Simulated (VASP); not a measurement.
# InBiS3 (R3m) in VASP: notebook, part 3 of 3

VASP 6.6.1. The steps go on from the part before.

### Step 6. Relaxation of cell and atoms, PBE

INCAR

```
ALGO = Normal
EDIFF = 1E-7
EDIFFG = -0.04
ENCUT = 500
GGA = PE
GGA_COMPAT = F
IBRION = 2
ISIF = 3
ISMEAR = 0
LASPH = T
LCHARG = F
LREAL = F
LWAVE = F
NELM = 120
NELMIN = 4
NSW = 90
PREC = Accurate
SIGMA = 0.1
```

KPOINTS

```
k-points
0
Gamma
  6 6 6
```

POSCAR

```
InBiS3
1.0
    3.1336786200      1.8092301900      4.2006262300
   -3.1336786200      1.8092301900      4.2006262300
    0.0000000000     -3.6184603900      4.2006262300
In Bi S
1 1 3
Direct
    0.3330424800      0.3330424800      0.3330424800
    0.9196244500      0.9196244500      0.9196244500
    0.2573663700      0.9577400900      0.2573663700
    0.2573663700      0.2573663700      0.9577400900
    0.9577400900      0.2573663700      0.2573663700
```

Potentials or basis: VASP PAW PBE potentials, release 64 (In_d, Bi_d, S).

Launch:

```console
cat potpaw_PBE.64/In_d/POTCAR potpaw_PBE.64/Bi_d/POTCAR potpaw_PBE.64/S/POTCAR > POTCAR
mpirun -np 1 vasp_std > vasp.out
```

OUTCAR:

```text
EDIFF = 1E-7
   EDIFFG = -0.04
   ENCUT = 500
   GGA = PE
   IBRION = 2
   ISIF = 3
   ISMEAR = 0
   LASPH = T
   LREAL = F
   NELM = 120
   NELMIN = 4
   NSW = 90
   PREC = Accurate

 ion  position               nearest neighbor table
   1  0.333  0.333  0.333-   3 2.46   5 2.46   4 2.46   3 3.22   5 3.22   4 3.22   2 3.76   2 3.76
                             2 3.76
   2  0.920  0.920  0.920-   4 3.19   3 3.19   5 3.19   1 3.76   1 3.76   1 3.76
   3  0.257  0.958  0.257-   4 1.88   5 1.88   1 2.46   2 3.19   1 3.22
   4  0.257  0.257  0.958-   3 1.88   5 1.88   1 2.46   2 3.19   1 3.22
   5  0.958  0.257  0.257-   4 1.88   3 1.88   1 2.46   2 3.19   1 3.22

  LATTYP: Found a trigonal (rhomboedric) cell.
 ALAT       =     5.5442327060
 COS(alpha) =     0.3610659930

  Lattice vectors:

 A1 = (   3.1336786200,   1.8092301900,   4.2006262300)
 A2 = (  -3.1336786200,   1.8092301900,   4.2006262300)
 A3 = (   0.0000000000,  -3.6184603900,   4.2006262300)

Analysis of symmetry for initial positions (statically):
=====================================================================
 Subroutine PRICEL returns:
 Original cell was already a primitive cell.

 Routine SETGRP: Setting up the symmetry group for a
 trigonal (rhombohedral) supercell.

 Subroutine GETGRP returns: Found  6 space group operations
 (whereof  6 operations were pure point group operations)
 out of a pool of 12 trial point group operations.

The static configuration has the point symmetry C_3v.

[... 277 lines left out ...]
  ---------------------------------------------------
  free  energy   TOTEN  =       -14.2707881407 eV

  energy  without entropy=      -14.2344923902  energy(sigma->0) =      -14.25264027

 E-fermi :   4.4177     XC(G=0):  -9.0380

 val. band max:        4.2986648499   @ k =   0.5000   0.5000   0.3333
 cond. band min:       4.4665077099   @ k =   0.5000   0.5000   0.5000
 fundamental gap:      0.1678428600
 Fermi energy:         4.4177408211

 k-point     1 :       0.0000    0.0000    0.0000
  band No.  band energies     occupation
      1     -18.9865      2.00000
      2     -18.9865      2.00000
      3     -18.9497      2.00000
      4     -18.9497      2.00000
      5     -18.9338      2.00000
      6     -10.3353      2.00000
[... 709 lines left out ...]
     26       7.1595      0.00000
     27       8.1124      0.00000

 [... further k-points ...]

[... ionic steps 4 to 39 ...]

--------------------------------------- Ionic step       40  -------------------------------------------

 number of electron      45.9999981 magnetization

------------------------ aborting loop because EDIFF is reached ----------------------------------------
[... 73 lines left out ...]
--------------------------------------- Ionic step       42  -------------------------------------------

 number of electron      46.0000004 magnetization

 Free energy of the ion-electron system (eV)
  ---------------------------------------------------
  ext. energy  EPLUGINS =         0.00000000
  ---------------------------------------------------
  free energy    TOTEN  =       -20.25909719 eV

  energy without entropy =      -20.25476054  energy(sigma->0) =      -20.25692887

 E-fermi :   3.3435     XC(G=0):  -8.5368

 val. band max:        3.3387860186   @ k =   0.1667  -0.0000   0.0000
 cond. band min:       3.4615574168   @ k =   0.5000   0.5000   0.5000
 fundamental gap:      0.1227713982
 Fermi energy:         3.3434774137

 k-point     1 :       0.0000    0.0000    0.0000
  band No.  band energies     occupation
      1     -19.5705      2.00000
      2     -19.5705      2.00000
      3     -19.5231      2.00000
      4     -19.5231      2.00000
      5     -19.4955      2.00000
      6     -11.1352      2.00000
[... 743 lines left out ...]
  FREE ENERGIE OF THE ION-ELECTRON SYSTEM (eV)
  ---------------------------------------------------
  free  energy   TOTEN  =       -20.2590971907 eV

  energy  without entropy=      -20.2547605397  energy(sigma->0) =      -20.25692887

 reached required accuracy - stopping structural energy minimisation
```

CONTCAR:

```text
InBiS3
   1.00000000000000
     3.6172810873215355    2.0884382046314696    3.2265368277904769
    -3.6172810873215355    2.0884382046314696    3.2265368277904769
    -0.0000000000000001   -4.1768764179758158    3.2265368267614063
  In              Bi              S
     1     1     3
Direct
     0.3401460415408018    0.3401460415408018    0.3401460415504314
     0.9659844047430709    0.9659844047430708    0.9659844047419169
     0.2962416956529512    0.8265259224243819    0.2962416956425337
     0.2962416956387990    0.2962416956387990    0.8265259224225893
     0.8265259224243819    0.2962416956529512    0.2962416956425337

  0.00000000E+00  0.00000000E+00  0.00000000E+00
  0.00000000E+00  0.00000000E+00  0.00000000E+00
  0.00000000E+00  0.00000000E+00  0.00000000E+00
  0.00000000E+00  0.00000000E+00  0.00000000E+00
  0.00000000E+00  0.00000000E+00  0.00000000E+00
```

Wall time 82 min (1 thread of AMD EPYC 7R43 (Zen 3), shared host); peak memory 0.32 GiB.

What came out:

```yaml
Free_energy: -20.2591 eV
Relaxed_volume: 29.25 Å³/atom
Relaxed_cell: a = 5.278 Å, b = 5.278 Å, c = 5.278 Å, α = 86.53°, β = 86.53°, γ = 86.53°
Space_group_after_relaxing_to_0.1_Å: R3m (No. 160)
Energy_gained_by_relaxing: 1592.2 meV/atom
Ionic_steps: 42
Pressure_after_relaxing: 0.0 GPa
Largest_force_after_relaxing: 0.025 eV/Å
Band_gap_on_the_k_mesh: zero (bands 23 and 24 overlap by 0.67 eV)
```

Forces in eV/Å, atoms in the order of the input:
```
In   0.000  0.000 -0.025
Bi   0.000  0.000 -0.003
S    0.015 -0.009  0.009
S    0.000  0.018  0.009
S   -0.015 -0.009  0.009
```

Step by step:
| step | energy change (eV) | largest force (eV/Å) | pressure (GPa) | volume (Å³) |
| --- | --- | --- | --- | --- |
| 1 | 0.0000 | 10.1411 | 17.75 | 142.89 |
| 3 | -1.9729 | 0.3797 | -7.24 | 204.67 |
| 5 | -3.3784 | 0.7751 | -2.36 | 166.93 |
| 7 | -3.3788 | 0.8168 | -2.15 | 166.28 |
| 9 | -3.9785 | 1.5329 | 1.99 | 133.91 |
| 11 | -3.9874 | 1.6182 | 3.16 | 130.10 |
| 13 | -4.1993 | 1.0682 | 4.93 | 123.49 |
| 15 | -4.5881 | 0.4375 | 0.08 | 132.69 |
| 17 | -4.6550 | 0.3405 | -2.51 | 140.13 |
| 19 | -5.4302 | 1.4706 | -2.14 | 136.20 |
| 21 | -5.9643 | 2.1797 | -0.62 | 130.79 |
| 23 | -6.3669 | 2.4083 | 0.24 | 127.36 |
| 25 | -6.5782 | 2.3606 | 0.58 | 126.49 |
| 27 | -7.1572 | 2.6823 | 3.72 | 131.91 |
| 29 | -7.4842 | 1.4299 | 1.25 | 133.96 |
| 31 | -7.7465 | 0.7226 | 1.37 | 142.09 |
| 33 | -7.8664 | 0.6044 | -1.70 | 148.28 |
| 35 | -7.9412 | 0.2294 | 0.02 | 144.18 |
| 37 | -7.9452 | 0.1935 | 0.13 | 144.24 |
| 39 | -7.9525 | 0.1728 | 0.20 | 145.20 |
| 41 | -7.9578 | 0.1045 | -0.22 | 146.58 |
| 42 | -7.9612 | 0.0251 | -0.04 | 146.25 |

Final structure:
```
In Bi S
1.0
     3.61728    2.08844    3.22654
    -3.61728    2.08844    3.22654
     0.00000   -4.17688    3.22654
In Bi S
1 1 3
Direct
  0.34015 0.34015 0.34015
  0.96598 0.96598 0.96598
  0.29624 0.82653 0.29624
  0.29624 0.29624 0.82653
  0.82653 0.29624 0.29624
```

Caveat: spin-orbit coupling is left out, which moves the levels of the heavy elements.

### Step 7. Relaxation of cell and atoms, PBE

This run uses another cell than the first one, of 29.05 Å³/atom.

INCAR

```
SYSTEM = InBiS3
PREC = Accurate ; ENCUT = 500
EDIFF = 1E-7 ; ISMEAR = 0
SIGMA = 0.1 ; LREAL = .False.
LASPH = .True. ; NELM = 120
ALGO = Normal ; ISIF = 3
LWAVE = .False. ; LCHARG = .False.
GGA = PE ; IBRION = 2
NSW = 100 ; EDIFFG = -0.01
GGA_COMPAT = .False. ; NELMIN = 4
```

KPOINTS

```
regular mesh
0
Gamma
  6 6 6
  0 0 0
```

POSCAR

```
InBiS3
1.0
    3.5989109162      2.0778321863      3.2377316531
   -3.5989109162      2.0778321863      3.2377316531
    0.0000000000     -4.1556643726      3.2377316531
In Bi S
1 1 3
Direct
    0.3381192762      0.3381192762      0.3381192762
    0.9666145417      0.9666145417      0.9666145417
    0.2973425047      0.8257209326      0.2973425047
    0.2973425047      0.2973425047      0.8257209326
    0.8257209326      0.2973425047      0.2973425047
```

Launch:

```console
cat potpaw_PBE.64/In_d/POTCAR potpaw_PBE.64/Bi_d/POTCAR potpaw_PBE.64/S/POTCAR > POTCAR
mpirun -np 1 vasp_std > vasp.out
```

Wall time 13 min (1 thread of AMD EPYC 7R43 (Zen 3), shared host); peak memory 0.28 GiB.

It converged, with:

```
Free energy                           : -20.2645 eV
Relaxed volume                        : 29.22 Å³/atom
Relaxed cell                          : a = 5.276 Å, b = 5.276 Å, c = 5.276 Å, α = 86.47°, β = 86.47°, γ = 86.47°
Space group after relaxing (to 0.1 Å) : R3m (No. 160)
Energy gained by relaxing             : 0.3 meV/atom
Ionic steps                           : 10
Pressure after relaxing               : 0.0 GPa
Largest force after relaxing          : 0.004 eV/Å
Band gap on the k mesh                : zero (bands 23 and 24 overlap by 0.67 eV)
```

Forces on the atoms (eV/Å):
```
In   0.000  0.000 -0.004
Bi   0.000  0.000  0.000
S   -0.003  0.001  0.001
S    0.000 -0.003  0.001
S    0.003  0.001  0.001
```

Step by step:
```tsv
step	energy change (eV)	largest force (eV/Å)	pressure (GPa)	volume (Å³)
1	0.0000	0.0166	0.20	145.27
2	-0.0011	0.0471	-0.04	146.02
3	-0.0011	0.0539	-0.09	146.19
4	-0.0014	0.0364	0.04	146.09
5	-0.0014	0.0172	0.00	146.12
6	-0.0014	0.0150	0.01	146.12
7	-0.0015	0.0106	0.01	146.13
8	-0.0015	0.0120	0.00	146.16
9	-0.0015	0.0108	-0.01	146.15
10	-0.0015	0.0038	0.00	146.09
```

Final structure:
```xyz
5
Lattice="3.6144 2.0868 3.2283 -3.6144 2.0868 3.2283 0.0000 -4.1735 3.2283" Properties=species:S:1:pos:R:3 pbc="T T T"
In    0.0000    0.0000    3.2837
Bi    0.0000    0.0000    9.3602
S    -1.9125    1.1042    4.5829
S     0.0000   -2.2083    4.5829
S     1.9125    1.1042    4.5829
```

Levels at points of the mesh, in eV from the Fermi level:
| k point | band 20 | band 21 | band 22 | band 23 | band 24 | band 25 | band 26 | band 27 |
| --- | --- | --- | --- | --- | --- | --- | --- | --- |
| (0.00, 0.00, 0.00) | -1.69 | -1.06 | -0.77 | -0.77 | -0.55 | 2.25 | 2.25 | 2.66 |
| (0.50, 0.00, 0.00) | -1.54 | -1.46 | -1.32 | -0.63 | 1.74 | 2.36 | 3.03 | 3.43 |
| (0.50, 0.50, 0.00) | -1.47 | -1.44 | -0.82 | -0.33 | 2.62 | 3.03 | 3.08 | 4.36 |
| (0.50, 0.50, 0.50) | -0.86 | -0.63 | -0.63 | 0.12 | 2.25 | 3.42 | 3.42 | 4.22 |

Caveat: spin-orbit coupling is left out, which moves the levels of the heavy elements.

### Step 8. The runs side by side

| task | cell | gap on the mesh (eV) | pressure (GPa) | relaxed volume (Å³/atom) | largest force (eV/Å) |
| --- | --- | --- | --- | --- | --- |
| single point | a = 5.544 Å, angles 68.8°, 5 atoms, atomic positions A | none | 17.7 | - | 10.14 |
| single point | a = 5.268 Å, angles 86.2°, 5 atoms, atomic positions B | none | 0.2 | - | 0.02 |
| single point | a = 5.280 Å, angles 86.5°, 5 atoms, atomic positions B | none | -0.1 | - | 0.01 |
| relaxation of cell and atoms | relaxed from a = 5.544 Å, angles 68.8°, 5 atoms, atomic positions A | none | 0.0 | 29.25 | 0.03 |
| relaxation of cell and atoms | relaxed from a = 5.268 Å, angles 86.2°, 5 atoms, atomic positions B | none | 0.0 | 29.22 | - |

Alike in all rows: level PBE; potentials or basis VASP PAW PBE potentials, release 64 (In_d, Bi_d, S); no spin polarisation; k mesh 6 × 6 × 6; cutoff (eV) 500; smearing gaussian 0.1 eV.

Caveats: spin-orbit coupling is left out, which moves the levels of the heavy elements; the cell stands under pressure (at least some runs); forces of over 1 eV/Å act on the atoms, so gaps and moduli don't describe the material at rest (at least some runs).

Absolute energies hang on the potentials; compare differences alone.
